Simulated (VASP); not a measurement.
# Al(111)-(r3xr3)R30-Gd surface alloy: relaxation and electronic structure, part 3 of 3

Wanted: how Al(111)-(r3xr3)R30-Gd surface alloy relaxes, and what it costs to take an electron out.

VASP 6.6.1; PBE with D3(BJ), 4f electrons in the core; plane waves and PAW (Al, Gd_3).

Still holding for the runs below: The data set Gd_3 holds the 4f electrons frozen in the core, so no f bands or f moments appear.

So far. Step 2 (Relaxing the slab): The run ended after 15 ionic steps, 0.706 eV below its first step, once the forces on the free atoms met EDIFFG = -0.03. Step 3 (Potential and states of the slab): The vacuum level lies 2.67 eV above the Fermi level at the upper face; the two faces differ by 1.24 eV, the step that the slab's dipole of -0.146 e·Å makes.

### 4. Tunnelling image, filled states within 1 eV

A partial density over this window, at constant height above the top atom, is the Tersoff-Hamann picture of a tunnelling image.

INCAR reads:

```
SYSTEM = GdAl11
PREC = Normal
ENCUT = 300
EDIFF = 1E-05
NELM = 120
ISMEAR = -1
SIGMA = 0.1
LREAL = .FALSE.
ALGO = Fast
GGA = PE
IVDW = 12
NBANDS = 52
LASPH = .TRUE.
LWAVE = .FALSE.
LCHARG = .FALSE.
ISTART = 1
LPARD = .TRUE.
NBMOD = -3
EINT = -1 0
LSEPB = .FALSE.
LSEPK = .FALSE.
```

POSCAR reads:

```
GdAl11
1.0
    4.9602167291      0.0000000000      0.0000000000
    2.4801083646      4.2956736957      0.0000000000
    0.0000000000      0.0000000000     25.5148057707
Al Gd
11 1
Direct
    0.0000000000      0.0000000000      0.3420885650
    0.3333333300      0.3333333300      0.3420885650
    0.6666666700      0.6666666700      0.3408064962
    0.9997060432      0.6666666700      0.4311776746
    0.3336272868      0.9997060432      0.4311776746
    0.6666666700      0.3336272868      0.4311776746
    0.9907627551      0.3425705749      0.5183210370
    0.3425705749      0.6666666700      0.5183210370
    0.6666666700      0.9907627551      0.5183210370
    0.0000000000      0.0000000000      0.6015413203
    0.3333333300      0.3333333300      0.6015413203
    0.6666666700      0.6666666700      0.6294906227
```

KPOINTS reads:

```
Automatic mesh
0
Gamma
9 9 1
0 0 0
```

The projector-augmented-wave data sets are Al and Gd_3 (PBE family, release 64).

The WAVECAR or CHGCAR of an earlier step is read.

On the command line:

```
mpirun -np 4 vasp_std
```

What it wrote:

```text
[banner, memory and clock lines left out]
running    4 mpi-ranks, on    1 nodes
 distrk:  each k-point on    4 cores,    1 groups
 distr:  one band on    1 cores,    4 groups

 POSCAR found type information on POSCAR AlGd
 POSCAR found :  2 types and      12 ions
 LDA part: xc-table for (Slater+PW92), standard interpolation
 found WAVECAR, reading the header
 POSCAR, INCAR and KPOINTS ok, starting setup
 FFT: planning ... GRIDC
 FFT: planning ... GRID_SOFT
 FFT: planning ... GRID
 reading WAVECAR
 the WAVECAR file was read successfully
Calculating partial charge density.
NDMOD =  -3
Energy range w.r.t. Fermi energy from INCAR:   -1.000   0.000
Efermi =    0.889
No KPOINTS given: use all of them.

*****************************************************
* Parameters from pardens
*****************************************************

NBMOD is set to  -3
Selected energy range (EINT)   -0.1110   0.8890
Selected all k-points to calculate charge density.
k-point no.    1; bands inside the range    5
  21  22  23  24  25
k-point no.    2; bands inside the range    4
  21  22  23  24
k-point no.    3; bands inside the range    2
  20  21
k-point no.    4; bands inside the range    2
  19  20
k-point no.    5; bands inside the range    1
  19
k-point no.    6; bands inside the range    3
  20  21  22
k-point no.    7; bands inside the range    3
  19  20  21
k-point no.    8; bands inside the range    2
  19  20
k-point no.    9; bands inside the range    2
  19  20
k-point no.   10; bands inside the range    3
  19  20  21
k-point no.   11; bands inside the range    3
  19  20  21
k-point no.   12; bands inside the range    4
  18  19  20  21
Finished calculating partial charge density.
VASP will stop now.
```

Wall time 1.6 s (4 MPI ranks of Intel Xeon 6975P-C (Granite Rapids), shared host).

OUTCAR, selected parts (step 4):

```text
 Found     12 irreducible k-points:

   NELECT =      42.0000    total number of electrons

[... 9 parts as in an earlier step ...]
```

Local density of states in the window along a and b. Constant height, 2.5 Å above the top atom.

Ten even steps from '0' (0.94 × 1e-3 e/Å³) to '9' (1.38 × 1e-3 e/Å³), each cell a mean:
```
000011233455566666665543321100
000011234456677777776654432110
000011234556778888888776543221
111111234566788899999887654332
211111234466788999999988765443
322112233456788999999999876544
332212223456788999999999987654
433221223345678999999999988765
543221122334567889999999998766
543221111233456788999999998876
543221111122345677889999998876
543221100011234556778888888776
543221000000122345567777877766
543221000000011234455666666665
443221100000001122344455555555
333221100000000112233344444444
332221110000000111222223333333
222221111111111111112222222222
111111222212222222222111111111
001111222222333332222211100000
000111223333444444333221100000
000011223344555555544332210000
```
Columns: along a (fractional) from 0 to 0.979; rows upwards: along b (fractional) from 0 to 0.979.

Partial charge density in the ca plane at fractional y = 0.667, with atoms of Al and Gd within 0.2 Å of it. It is the smooth field of the valence electrons, not physical close to the nuclei.

Ten steps, logarithmic in the rise over the least value, from '0' (0.000 Å⁻³) to '9' (0.058 Å⁻³), each cell a mean:
```
67777888756888877777899887654321100000000000
78888888877888888888899888754321100000000000
89888888888877778888889999764321100000000000
99757888877777778887889999764321100000000000
99757888877777778887889999764321100000000000
89888888887777778888888999864321100000000000
88988877778888878888888898764321100000000000
78888777777888756888888887654321100000000000
78888777777888745788888777654321100000000000
78888777777888876777777776654321100000000000
67888878778888887766677776544321000000000000
67788888767888887666788876654321100000000000
66777888745888877667888877654321100000000000
```
Columns run along c (16.0 Å, from fractional 0.30 to 0.93 of the cell), rows up along a (5.0 Å). Atoms in or near the plane, at fractional coordinates: Al at (0.34, 0.67), Al at (0.43, 0.00), Al at (0.52, 0.34), Gd at (0.63, 0.67).

Shared out to the nearest atoms, the partial charge density (by size) has 87 % on Al; its largest share on one atom is 13 % (Gd12), and it takes 10 of the 12 atoms to pass 80 %.

Between its 5th and 95th percentile the partial density varies by a factor of 1.4, which sets the contrast of the image.

### 5. Tunnelling image, empty states within 1 eV

A partial density over this window, at constant height above the top atom, is the Tersoff-Hamann picture of a tunnelling image.

INCAR, as its differences from that of step 4:

```diff
@@ -18,3 +18,3 @@
 NBMOD = -3
-EINT = -1 0
+EINT = 0 1
 LSEPB = .FALSE.
```

POSCAR is that of step 4.

KPOINTS is that of step 4.

The run starts from files that an earlier step left in the folder.

On the command line:

```
mpirun -np 4 vasp_std
```

What it wrote:

```text
[banner, memory and clock lines left out]
 POSCAR found type information on POSCAR AlGd
 POSCAR found :  2 types and      12 ions
 LDA part: xc-table for (Slater+PW92), standard interpolation
 found WAVECAR, reading the header
 POSCAR, INCAR and KPOINTS ok, starting setup
 FFT: planning ... GRIDC
 FFT: planning ... GRID_SOFT
 FFT: planning ... GRID
 reading WAVECAR
 the WAVECAR file was read successfully
Calculating partial charge density.
NDMOD =  -3
Energy range w.r.t. Fermi energy from INCAR:    0.000   1.000
Efermi =    0.889
No KPOINTS given: use all of them.

NBMOD is set to  -3
Selected energy range (EINT)    0.8890   1.8890
Selected all k-points to calculate charge density.
k-point no.    1; bands inside the range    2
  26  27
k-point no.    2; bands inside the range    3
  25  26  27
k-point no.    3; bands inside the range    5
  22  23  24  25  26
k-point no.    4; bands inside the range    4
  21  22  23  24
k-point no.    5; bands inside the range    4
  20  21  22  23
k-point no.    6; bands inside the range    4
  23  24  25  26
k-point no.    7; bands inside the range    4
  22  23  24  25
k-point no.    8; bands inside the range    4
  21  22  23  24
k-point no.    9; bands inside the range    3
  21  22  23
k-point no.   10; bands inside the range    3
  22  23  24
k-point no.   11; bands inside the range    3
  22  23  24
k-point no.   12; bands inside the range    3
  22  23  24
Finished calculating partial charge density.
VASP will stop now.

[... 2 parts as in an earlier step ...]
```

The job ended after 1.6 s (4 MPI ranks).

OUTCAR, selected parts (step 5):

```text
   NELECT =      42.0000    total number of electrons

[... 9 parts as in an earlier step ...]

[... 1 further part left out ...]
```

Local density of states in the window along a and b. Constant height, 2.5 Å above the top atom.

Ten even steps from '_' (0.52 × 1e-2 e/Å³) to '@' (1.05 × 1e-2 e/Å³), each cell a mean:
```
______________....::::::----------------::::::....__________
____________......::::----====++++++======----::......______
____________....::::----==++++********++++====--::::....____
____________....::::--====++****########****++==----::....__
______________....::--====++**##%%%%%%%%%%##**++++==--::....
..____________....::----==++**##%%@@@@@@@@%%####**++==--::..
....__________......::--==++**##%%@@@@@@@@@@%%%%##**++==--::
::....__________....::::--==++**##%%@@@@@@@@@@%%##**++==--::
::....____________....::----==++**##%%@@@@@@@@%%%%##**++==--
::::....____________....::----==++**####%%%%%%%%####**++==--
--::....______________....::::--==++++**##########****++==--
--::....________________......::----==++++**********++++==--
::::....____________________....::::----====++++++++====----
::::....______________________......::::------========------
::......__________________________......::::::::------::::::
......________________________________........::::::::::::..
....______________________________________..................
____________________________________________________________
____________________________________________________________
__________________....................______________________
________________..........::::::............________________
______________......::::::::::::::::::::........____________
```
Columns: along a (fractional) from 0 to 0.979; rows upwards: along b (fractional) from 0 to 0.979.

Partial charge density in the ca plane at fractional y = 0.667, with atoms of Al and Gd within 0.2 Å of it. It is the smooth field of the valence electrons, not physical close to the nuclei.

Ten steps, logarithmic in the rise over the least value, from '0' (0.00 Å⁻³) to '9' (0.13 Å⁻³), each cell a mean:
```
66666777645666666556788877665443211000000000
66666677666666666566789988766543211000000000
66666666666666676667889998876543221000000000
66535666666556677778899999986543221000000000
66535666666556677778899999986543221000000000
66656666666666676677889998876543221000000000
66666666677666666667788998766543211000000000
56666555677666644667788887665443211000000000
56655555667666533566777776655433211000000000
66666666667666666666666666554433211000000000
66666666667666777655565555554432211000000000
66666777656666777655666666554432211000000000
66666777524666676555677776655433211000000000
```
Columns run along c (16.0 Å, from fractional 0.30 to 0.93 of the cell), rows up along a (5.0 Å). Atoms in or near the plane, at fractional coordinates: Al at (0.34, 0.67), Al at (0.43, 0.00), Al at (0.52, 0.34), Gd at (0.63, 0.67).

Shared out to the nearest atoms, the partial charge density has 78 % on Al; its largest share on one atom is 22 % (Gd12), and it takes 9 of the 12 atoms to pass 80 %.

Between its 5th and 95th percentile the partial density varies by a factor of 1.8, which sets the contrast of the image.

### 6. Putting the energies together

This step: slab, PBE + D3(BJ); plane waves and PAW (VASP 6.6.1).

Derived from the runs above.

### 7. Slab, bad settings

This step: PBE with D3(BJ), 4f electrons in the core; plane waves and PAW (Al, Gd_3) (VASP 6.6.1).

As a lesson, the run is repeated with a fault in its input.

INCAR reads:

```
SYSTEM = GdAl11
PREC = Normal
ENCUT = 300
EDIFF = 1E-06
NELM = 58
ISMEAR = -1
SIGMA = 0.1
LREAL = .FALSE.
ALGO = Fast
GGA = PE
IVDW = 12
NBANDS = 20
LASPH = .TRUE.
LORBIT = 11
LWAVE = .FALSE.
LCHARG = .FALSE.
KPAR = 4
IDIPOL = 3
LDIPOL = .TRUE.
DIPOL = 0.5 0.5 0.476
LVHAR = .TRUE.
LVACPOTAV = .TRUE.
```

POSCAR is that of step 5.

KPOINTS is that of step 5.

On the command line:

```
mpirun -np 4 vasp_std
```

What it wrote:

```text
[banner, memory and clock lines left out]
running    4 mpi-ranks, on    1 nodes
[...]
LDA part: xc-table for (Slater+PW92), standard interpolation
|                                                                             |
|     EEEEEEE  RRRRRR   RRRRRR   OOOOOOO  RRRRRR      ###     ###     ###     |
|     E        R     R  R     R  O     O  R     R     ###     ###     ###     |
|     E        R     R  R     R  O     O  R     R     ###     ###     ###     |
|     EEEEE    RRRRRR   RRRRRR   O     O  RRRRRR       #       #       #      |
|     E        R   R    R   R    O     O  R   R                               |
|     E        R    R   R    R   O     O  R    R      ###     ###     ###     |
|     EEEEEEE  R     R  R     R  OOOOOOO  R     R     ###     ###     ###     |
|                                                                             |
|     The number of bands is not sufficient to hold all electrons. I am       |
|     sorry, but this calculation does not make sense. If you want to         |
|     calculate only selected states, you need to set either EFERMI or        |
|     EREF. EREF specifies around which energy states are supposed to be      |
|     calculated.                                                             |
|     I found NBANDS = 20, NELECT = 42.                                       |
|                                                                             |
|       ---->  I REFUSE TO CONTINUE WITH THIS SICK JOB ... BYE!!! <----       |
|                                                                             |

1
1
1
1
```

Elapsed: 3.8 s, on 4 MPI ranks.

The run ended with an error.

VASP's message: “The number of bands is not sufficient to hold all electrons. I am sorry, but this calculation does not make sense. If you want to”. No number of this run is used.

The fault in the input: too few bands (NBANDS = 20). Raise NBANDS over half the electron count, with some empty bands.

### 8. Outcome

* work function of the clean slab: 2.67 eV

**Reading.** The work function is 2.67 eV at the upper face and 3.91 eV at the lower. The atom that ends on top (Gd) moved inwards by 0.95 Å, counted from the mean of all atoms. Spin-orbit coupling is left out, which matters for the heavy elements here. The cell in the plane was kept as given and was not relaxed here.

[Lines on the potential files, build, host, timing and source positions are cut from VASP's logs without a mark.]

[Logs are printed without paths, hosts, clocks, repeated set-up lines and the standing remarks that a program may print on its own settings, such as how far it seeks lower states.]

[Hosts, paths, dates, database ids (printed as entryN), source tags and the programs' standing remarks are cut or masked in the printed files.]

[Runs that stopped without an error message from VASP are left out.]

[In band tables of VASP the shares of atoms and orbitals are scaled to a sum of 1 inside the atoms' spheres.]
